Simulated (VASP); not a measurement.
Consider the following.

```
CdZn3Se4
1.0
    4.08245     0.00000     0.00000
    0.00000     4.08787     5.78027
    0.00000    -4.08787     5.78027
Zn Cd Se
3 1 4
Cartesian
  0.00000   0.00000  11.55705
  2.04123   2.03223   8.66911
  2.04123  -2.03223   8.66911
  0.00000   0.00000   5.79768
  2.04123   0.00000   4.19198
  0.00000  -2.13796   7.29262
  0.00000   2.13796   7.29262
  2.04123   0.00000  10.11264
```

All values below come from r2SCAN meta-GGA, VASP's PBE PAW potentials (set 64) (plane waves; VASP). Run with 400 eV cut-off, 6×4×4 Γ-centred mesh, tetrahedra with Blöchl corrections, potentials Zn Cd Se.

**Question.** Tabulate the total density of states (states/eV per cell) against energy (eV; zero at the valence-band maximum or, without a gap, the Fermi level).

**Answer.** 
```
E (eV) | DOS (states/eV)
    -9.96 |  0.00
    -9.73 |  0.00
    -9.62 |  0.00
    -9.39 |  0.00
    -9.17 |  0.00
    -9.05 |  0.00
    -8.83 |  0.00
    -8.60 |  0.00
    -8.49 |  0.00
    -8.26 |  0.00
    -8.04 | ######## 22.6
    -7.92 | ########### 30.5
    -7.70 |  0.00
    -7.47 |  0.00
    -7.36 |  0.00
    -7.13 |  0.00
    -6.91 |  0.00
    -6.79 |  0.00
    -6.57 | ########################### 75.7
    -6.34 | ############################## 83.6
    -6.23 | ######### 25.5
    -6.00 |  0.00
    -5.78 |  0.00
    -5.67 |  0.00
    -5.44 |  0.00
    -5.21 |  0.00
    -5.10 |  0.21
    -4.87 | ## 4.35
    -4.65 | ### 9.56
    -4.54 | ## 5.10
    -4.31 | ## 5.27
    -4.08 | # 3.30
    -3.97 | # 3.15
    -3.74 | # 2.14
    -3.52 | # 1.99
    -3.41 | # 1.54
    -3.18 |  1.16
    -2.95 | # 3.65
    -2.84 | ## 5.28
    -2.62 | ## 6.09
    -2.39 | ## 6.43
    -2.16 | ### 8.11
    -2.05 | ## 6.52
    -1.82 | ### 7.09
    -1.60 | ### 7.12
    -1.49 | ### 7.00
    -1.26 | ### 7.47
    -1.03 | ### 7.06
    -0.92 | ## 6.16
    -0.69 | # 3.97
    -0.47 | # 3.62
    -0.36 | # 2.83
    -0.13 |  0.53
     0.10 |  0.00
     0.21 |  0.00
     0.43 |  0.00
     0.66 |  0.00
     0.77 |  0.00
     1.00 |  0.00
     1.23 |  0.00
     1.34 |  0.00
     1.56 |  0.00
     1.79 |  0.01
     1.90 |  0.03
     2.13 |  0.06
     2.36 |  0.11
     2.47 |  0.15
     2.69 |  0.30
     2.92 |  0.60
     3.03 |  0.92
     3.26 | # 1.80
     3.49 | # 2.83
     3.60 | # 3.50
     3.82 | ## 5.28
     4.05 | ### 7.05
     4.16 | ## 6.44
     4.39 | ## 5.73
     4.61 | ## 5.14
     4.73 | ## 4.84
     4.95 | # 3.86
```
Within 2 eV below the valence-band maximum the largest weight inside VASP's projection spheres is Se p.

The structure comes from a computed database's Zn3CdSe4 entry (Amm2); how it stands against other phases isn't given here. It was relaxed first.
